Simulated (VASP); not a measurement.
A 71-atom supercell of GaN (wurtzite) holds N vacancy in charge state +2. It is relaxed twice, with the total moment held at 1 and at 3 μB. Method: PBE GGA, VASP's PBE PAW potentials (set 64) (plane waves; VASP). Settings: PREC = Normal, LREAL = Auto, ISYM = 0, NELECT = 281.0, EDIFF = 1E-5, 400 eV cut-off, 1×1×1 Γ-centred mesh, Gaussian smearing of 0.050 eV, potentials Ga N.

The cell is charged, with a uniform compensating background. The supercell is sampled at Γ alone, which is coarse: total energies, pressure and levels can be off, energies of defects by several tenths of an eV.

Which spin state lies lower, and by how much?

The state with 1 μB lies lower, by 1.99 eV. In it, the highest filled and lowest empty spin-down levels nearly coincide (2.494 and 2.496 eV), so the smearing leaves them partly filled: the hole is shared between near-degenerate levels and not held in a single defect level. It looks like a hole at the valence-band edge, so the vacancy itself may not be truly +2. The state with 3 μB moves an electron from the spin-down levels near 2.5 eV to a spin-up level at 4.44 eV, so the 1.99 eV is mostly the cost of lifting an electron across the gap, not an exchange splitting within the defect.

The cell is a supercell with a defect, built from GaN (wurtzite).
